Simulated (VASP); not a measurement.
All values below come from PBEsol GGA, VASP's PBE PAW potentials (set 64) (plane waves; VASP).

The input files of a VASP run:

**INCAR**
```
ALGO=Normal
EDIFF=1E-7
ENCUT=520
GGA=PS
ISIF=2
ISMEAR=-5
LASPH=.TRUE.
LCHARG=.TRUE.
LMAXMIX=6
LORBIT=11
LREAL=.FALSE.
LWAVE=.FALSE.
NEDOS=601
NELM=100
PREC=Accurate
SYSTEM=HfS2
```

KPOINTS:
```
Automatic mesh
0
Gamma
8 8 4
0 0 0
```

File POSCAR:
```
HfS2
1.0
  1.7942292259  -3.1076959715   0.0000000000
  1.7942292259   3.1076959715   0.0000000000
  0.0000000000   0.0000000000   5.9108385052
Hf S
1 2
Cartesian
  0.0000000000   0.0000000000   5.9108385052
  1.7942292259   1.0359007290   1.4459793521
  1.7942292259  -1.0359007290   4.4648591531
```

POTCAR, in this order: Hf_pv S (PBE.64 set). Program: vasp_std.

Without a dispersion term in the relaxation, distances and binding between the weakly bound layers, chains or molecules are unreliable, and so is what depends on them.

Task: What does the run give for the energy per atom (σ→0)?

Result: 
- energy per atom (σ→0): -8.021 eV/atom

OSZICAR:
```
...
DAV:   9    -0.240639433148E+02    0.30814E-02   -0.33818E-02  1471   0.116E+00    0.802E-01
DAV:  10    -0.240639631933E+02   -0.19879E-04   -0.28178E-03  1386   0.321E-01    0.321E-01
DAV:  11    -0.240640462032E+02   -0.83010E-04   -0.66679E-04  1400   0.155E-01    0.417E-01
DAV:  12    -0.240639849015E+02    0.61302E-04   -0.23249E-04  1302   0.866E-02    0.656E-02
DAV:  13    -0.240639861715E+02   -0.12700E-05   -0.11889E-05  1540   0.253E-02    0.461E-03
DAV:  14    -0.240639863716E+02   -0.20003E-06   -0.71222E-07  1435   0.564E-03    0.217E-03
DAV:  15    -0.240639863726E+02   -0.10550E-08   -0.66231E-08  1057   0.193E-03
   1 F= -.24063986E+02 E0= -.24063986E+02  d E =0.000000E+00
```

The compound is HfS2 in the 1T layered structure. It was relaxed first.
